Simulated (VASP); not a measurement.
# CeGa3 (a cell with a defect) in VASP: single point with r2SCAN

Aim: the single point of CeGa3 (a cell with a defect) with r2SCAN.

Everything below comes from runs of VASP 6.6.1. Logs are shortened: lines on timing, memory, paths and dates and some standing lists are left out, and cuts for length are marked.

## (1) Starting point

The cell holds a defect, 4 atoms: a = 4.401 Å, b = 4.402 Å, c = 6.246 Å, α = 69.12°, β = 69.33°, γ = 89.97°.

The cell was built by a generator and needn't be a form met in nature.

## (2) Single point, r2SCAN

POSCAR

```
CeGa3
1.0
    0.0012880000      4.4007910000     -0.0012980000
    4.4015390000      0.0012880000     -0.0099320000
    2.2136120000      2.2026330000     -5.4095680000
Ce Ga
1 3
Direct
    0.1459210000      0.1344120000      0.7807660000
    0.8920740000      0.3756210000      0.1875820000
    0.3080980000      0.8404150000      0.2504960000
    0.8045820000      0.7394990000      0.4946830000
```

INCAR.step1

```
SYSTEM = CeGa3
ALGO = Normal ; EDIFF = 1E-4
ENCUT = 520 ; GGA = PE
ISMEAR = -5 ; LASPH = .True.
LCHARG = .False. ; LMAXMIX = 6
LREAL = .False. ; LWAVE = .True.
NBANDS = 34 ; NELM = 100
PREC = Accurate ; SIGMA = 0.1
```

INCAR.step2

```
SYSTEM = CeGa3
ALGO = Normal ; EDIFF = 1E-6
ENCUT = 520 ; ISIF = 2
ISMEAR = -1 ; ISTART = 1
LASPH = .True. ; LCHARG = .False.
LMAXMIX = 6 ; LMIXTAU = .True.
LORBIT = 10 ; LREAL = .False.
LWAVE = .False. ; METAGGA = R2SCAN
NBANDS = 34 ; NELM = 100
PREC = Accurate ; SIGMA = 0.1
```

KPOINTS

```
Automatic mesh
0
Gamma
  5 5 4
  0 0.5 0.5
```

Potentials or basis: VASP PAW PBE potentials, release 64 (Ce, Ga_d).

On the command line:

```bash
$ cat potpaw_PBE.64/Ce/POTCAR potpaw_PBE.64/Ga_d/POTCAR > POTCAR
$ cp INCAR.step1 INCAR
$ mpirun -np 1 vasp_std > vasp.out
$ cp INCAR.step2 INCAR
$ mpirun -np 1 vasp_std > vasp.out
```

OUTCAR:

```text
SYSTEM = CeGa3
   EDIFF = 1E-6
   ENCUT = 520
   ISIF = 2
   ISMEAR = -1
   ISTART = 1
   LASPH = .True.
   LORBIT = 10
   LREAL = .False.
   METAGGA = R2SCAN
   NELM = 100
   PREC = Accurate

 ion  position               nearest neighbor table
   1  0.146  0.134  0.781-   2 2.96
   2  0.892  0.376  0.188-   4 2.71   4 2.84   1 2.96
   3  0.308  0.840  0.250-   4 2.14
   4  0.805  0.739  0.495-   3 2.14   2 2.71   2 2.84

  LATTYP: Found a triclinic cell.
 ALAT       =     4.4007913799
 B/A-ratio  =     2.0002789805
 C/A-ratio  =     2.4477647974
 COS(alpha) =     0.0004248267
 COS(beta)  =     0.6127410567
 COS(gamma) =     0.7496794005

  Lattice vectors:

 A1 = (  -0.0012880000,  -4.4007910000,   0.0012980000)
 A2 = (  -2.1905030000,  -6.6002370000,  -5.3970400000)
 A3 = (   6.5881780000,  -6.6008480000,   5.3910020000)

Analysis of symmetry for initial positions (statically):
=====================================================================
 Subroutine PRICEL returns:
 Original cell was already a primitive cell.

 Routine SETGRP: Setting up the symmetry group for a
 triclinic supercell.

 Subroutine GETGRP returns: Found  1 space group operations
 (whereof  1 operations were pure point group operations)
 out of a pool of  2 trial point group operations.

The static configuration has the point symmetry C_1 .

Analysis of symmetry for dynamics (positions and initial velocities):
=====================================================================
 Subroutine PRICEL returns:
 Original cell was already a primitive cell.

 Routine SETGRP: Setting up the symmetry group for a
 triclinic supercell.

 Subroutine GETGRP returns: Found  1 space group operations
 (whereof  1 operations were pure point group operations)
 out of a pool of  2 trial point group operations.

The dynamic configuration has the point symmetry C_1 .

 Subroutine INISYM returns: Found  1 space group operations
 (whereof  1 operations are pure point group operations),
 and found     1 'primitive' translations

----------------------------------------------------------------------------------------

[... 100 lines left out ...]
   IBRION =     -1    ionic relax: 0-MD 1-quasi-New 2-CG
   NFREE  =      0    steps in history (QN), initial steepest desc. (CG)
   ISIF   =      2    stress and relaxation
   ISYM   =      2    0-nonsym 1-usesym 2-fastsym
   POTIM  = 0.5000    time-step for ionic-motion
   TEBEG  =    0.0;   TEEND  =   0.0 temperature during run
   PSTRESS=    0.0 pullay stress
   NELECT =      51.0000    total number of electrons
   NUPDOWN=      -1.0000    fix difference up-down
   EMIN   =  10.00;   EMAX   =-10.00  energy-range for DOS
   EFERMI =   0.00;   METHOD = LEGACY
   ISMEAR =    -1;   SIGMA  =   0.10  broadening in eV -4-tet -1-fermi 0-gaus
   EFERMI_NEDOS =   21; number of points for ismear=-14 and -15
   IALGO  =     38    algorithm
   IMIX   =      4    mixing-type and parameters
     AMIX     =   0.40;   BMIX     =  1.00
     AMIX_MAG =   1.60;   BMIX_MAG =  1.00
  volume/ion in A,a.u.               =      26.17       176.60
  Fermi-wavevector in a.u.,A,eV,Ry     =   1.288200  2.434345 22.578321  1.659460
  Thomas-Fermi vector in A             =   2.420168
   LORBIT       =     10    0 simple, 1 ext, 2 COOP (PROOUT), +10 PAW based schemes
   METAGGA = R2SCAN    functional components
   LHFCALC =     F    Hartree Fock is set to
   AEXX    =    0.0000 exact exchange contribution
   IVDW    =     0    specifies the selected vdW correction
   LEPSILON=     F    determine dielectric tensor
   LRPA    =     F    only Hartree local field effects (RPA)
 non-spin polarized calculation
  energy-cutoff  :      520.00
  volume of cell :      104.68
 maximum number of plane-waves:      2836
 NGX is ok and might be reduce to    36
   NGX = 17   NGY = 17   NGZ = 23

 number of electron      51.0000008 magnetization

 Free energy of the ion-electron system (eV)
  ---------------------------------------------------
  ext. energy  EPLUGINS =         0.00000000
  ---------------------------------------------------
  free energy    TOTEN  =       -65.22734424 eV

  energy without entropy =      -64.99600636  energy(sigma->0) =      -65.11167530

 E-fermi :   4.5619     XC(G=0): -10.6630

 val. band max:        4.5541791439   @ k =  -0.2000  -0.1000   0.3750
 cond. band min:       4.6049426002   @ k =   0.0000   0.3000   0.3750
 fundamental gap:      0.0507634563
 Fermi energy:         4.5619053948

 k-point     1 :      -0.0000    0.1000    0.1250
  band No.  band energies     occupation
      1     -31.7106      2.00000
      2     -14.0913      2.00000
      3     -13.9583      2.00000
      4     -13.9305      2.00000
      5     -11.2060      2.00000
      6     -10.8931      2.00000
[... 877 lines left out ...]
     33       5.7536      0.00001
     34       6.4162      0.00000

 [... further k-points ...]

------------------------ aborting loop because EDIFF is reached ----------------------------------------

  FORCE on cell =-STRESS in cart. coord.  units (eV):
  Direction    XX          YY          ZZ          XY          YZ          ZX
  --------------------------------------------------------------------------------------
  -------------------------------------------------------------------------------------
  Total       -5.3360264     -0.3321802     -0.9116276     -0.4113422      3.5480244     -0.8429298
  in kB      -81.6740284     -5.0844006    -13.9535104     -6.2960653     54.3065995    -12.9020110
  external PRESSURE =     -33.5706465 kB  Pullay stress =       0.0000000 kB

 VOLUME and BASIS-vectors are now :
 -----------------------------------------------------------------------------
  energy-cutoff  :      520.00
  volume of cell :      104.68
      direct lattice vectors                 reciprocal lattice vectors
     0.001288000  4.400791000 -0.001298000     0.000142431  0.227259145  0.092592196
     4.401539000  0.001288000 -0.009932000     0.227403212 -0.000039114  0.093038173
     2.213612000  2.202633000 -5.409568000    -0.000417548 -0.000054458 -0.185050681

 POSITION                                       TOTAL-FORCE (eV/Angst)
 -----------------------------------------------------------------------------------
      2.32012      2.36208     -4.22513        -0.556827     -0.277129      0.511375
      2.06969      4.33949     -1.01963         0.553234     -0.130231     -0.331701
      4.25402      1.90871     -1.36382        -0.078276      3.813861      2.325672
      4.35101      4.63135     -2.68441         0.081869     -3.406501     -2.505345
 -----------------------------------------------------------------------------------
    total drift:                               -0.000355      0.012967      0.006859

  FREE ENERGIE OF THE ION-ELECTRON SYSTEM (eV)
  ---------------------------------------------------
  free  energy   TOTEN  =       -65.2273442401 eV

  energy  without entropy=      -64.9960063554  energy(sigma->0) =      -65.11167530

 total charge

# of ion       s       p       d       f       tot
--------------------------------------------------
    1        2.087   5.726   0.710   1.014   9.537
    2        0.978   0.613   9.933   0.000  11.523
    3        0.968   0.742   9.953   0.000  11.663
    4        0.948   0.799   9.951   0.000  11.698
--------------------------------------------------
tot          4.981   7.880  30.547   1.014  44.422
```

OUTCAR.step1:

```text
SYSTEM = CeGa3
   EDIFF = 1E-4
   ENCUT = 520
   GGA = PE
   ISMEAR = -5
   LASPH = .True.
[... 1125 lines left out ...]
      2.06969      4.33949     -1.01963         0.559626     -0.192188     -0.202605
      4.25402      1.90871     -1.36382        -0.081759      3.947604      2.482145
      4.35101      4.63135     -2.68441         0.078814     -3.486254     -2.834856
 -----------------------------------------------------------------------------------
    total drift:                               -0.002202      0.000398      0.005386

  FREE ENERGIE OF THE ION-ELECTRON SYSTEM (eV)
  ---------------------------------------------------
  free  energy   TOTEN  =       -14.6022345888 eV

  energy  without entropy=      -14.6022345888  energy(sigma->0) =      -14.60223459
```

OSZICAR.step1:

```text
N       E                     dE             d eps       ncg     rms          rms(c)
DAV:   1     0.403217788655E+03    0.40322E+03   -0.23369E+04  3408   0.237E+03
DAV:   2     0.610738600754E+02   -0.34214E+03   -0.31785E+03  3858   0.464E+02
DAV:   3    -0.966628111921E+01   -0.70740E+02   -0.68803E+02  3616   0.176E+02
DAV:   4    -0.145518895257E+02   -0.48856E+01   -0.47207E+01  4510   0.451E+01
DAV:   5    -0.149370567899E+02   -0.38517E+00   -0.38317E+00  5656   0.845E+00    0.547E+00
DAV:   6    -0.183111013496E+02   -0.33740E+01   -0.30134E+01  4508   0.149E+01    0.288E+01
DAV:   7    -0.147983496414E+02    0.35128E+01   -0.38335E+01  3836   0.147E+01    0.487E+00
DAV:   8    -0.147295168950E+02    0.68833E-01   -0.67753E-01  4708   0.489E+00    0.349E+00
DAV:   9    -0.146558563429E+02    0.73661E-01   -0.12466E-01  5318   0.271E+00    0.237E+00
DAV:  10    -0.146091744336E+02    0.46682E-01   -0.11182E-01  5968   0.123E+00    0.995E-01
DAV:  11    -0.146018300559E+02    0.73444E-02   -0.36840E-02  5572   0.131E+00    0.269E-01
DAV:  12    -0.146021594181E+02   -0.32936E-03   -0.48951E-03  5002   0.357E-01    0.186E-01
DAV:  13    -0.146025579632E+02   -0.39855E-03   -0.17530E-03  4876   0.392E-01    0.181E-01
DAV:  14    -0.146023875140E+02    0.17045E-03   -0.31638E-04  2784   0.158E-01    0.119E-01
DAV:  15    -0.146022785559E+02    0.10896E-03   -0.17047E-04  2044   0.683E-02    0.636E-02
DAV:  16    -0.146022345888E+02    0.43967E-04   -0.11120E-04  2092   0.879E-02
   1 F= -.14602235E+02 E0= -.14602235E+02  d E =0.000000E+00
```

Wall time 7.6 min (1 thread of Intel Xeon 6975P-C (Granite Rapids), shared host); peak memory 0.37 GiB.

What came out:

- Free energy: -65.2273 eV
- Pressure: -3.4 GPa
- Largest force: 4.468 eV/Å
- Band gap on the k mesh: none (metal or under the smearing width)
- Valence electrons inside the program's atomic spheres: Ce 9.54; Ga 11.52, 11.66, 11.70

Forces in eV/Å, atoms in the order of the input:
```
Ce  -0.557 -0.277  0.511
Ga   0.553 -0.130 -0.332
Ga  -0.078  3.814  2.326
Ga   0.082 -3.407 -2.505
```

Stress tensor (GPa, compression positive):
```
-8.17 -0.63 -1.29
-0.63 -0.51  5.43
-1.29  5.43 -1.40
```

Levels at points of the mesh, in eV from the Fermi level:
```tsv
k point	band 22	band 23	band 24	band 25	band 26	band 27	band 28	band 29
(0.00, 0.10, 0.12)	-2.95	-1.68	-1.16	-0.93	-0.21	0.29	0.32	0.37
```

Caveat: the PAW data sets were made with another functional, which shifts forces and pressure a little; without U or exact exchange the f levels are misplaced, which can close gaps and shift moments and volumes; tetrahedron occupations give inexact forces and stress in metals.
